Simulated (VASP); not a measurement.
A cell of PbS (rock salt) near equilibrium:

```
PbS
1.0
    0.00000     3.00191     3.00191
    3.00191     0.00000     3.00191
    3.00191     3.00191     0.00000
Pb S
1 1
Direct
  0.00000   0.00000   0.00000
  0.50000   0.50000   0.50000
```

Calculation: PBE GGA, VASP's PBE PAW potentials (set 64) (plane waves; VASP).

Unless said otherwise, spin-orbit coupling is left out, though it shifts the bands of the heavy elements here.

| run | ΔE (meV/atom) | σxx | σyy | σzz | largest shear component, with its sign (GPa) | gap (eV) |
|---|---|---|---|---|---|---|
| as it is | 0.0 | 0.08 | 0.08 | 0.08 | 0.00 | 0.49 |
| after one change | 0.0 | 0.08 | 0.08 | 0.08 | -0.10 | 0.47 |
Stress is in GPa, positive when the cell is compressed; gaps are those on the k-mesh, and 0.00 means metallic.

**Question.** Name the change that produced these shifts.
(A) biaxial strain of -1.5 % in the yz plane
(B) shear strain γ_yz = +0.5 %
(C) isotropic strain of -0.5 %
(D) uniaxial strain of -1.0 % along y

**Answer.** B, shear strain γ_yz = +0.5 %

The compound is PbS in the rock salt structure.
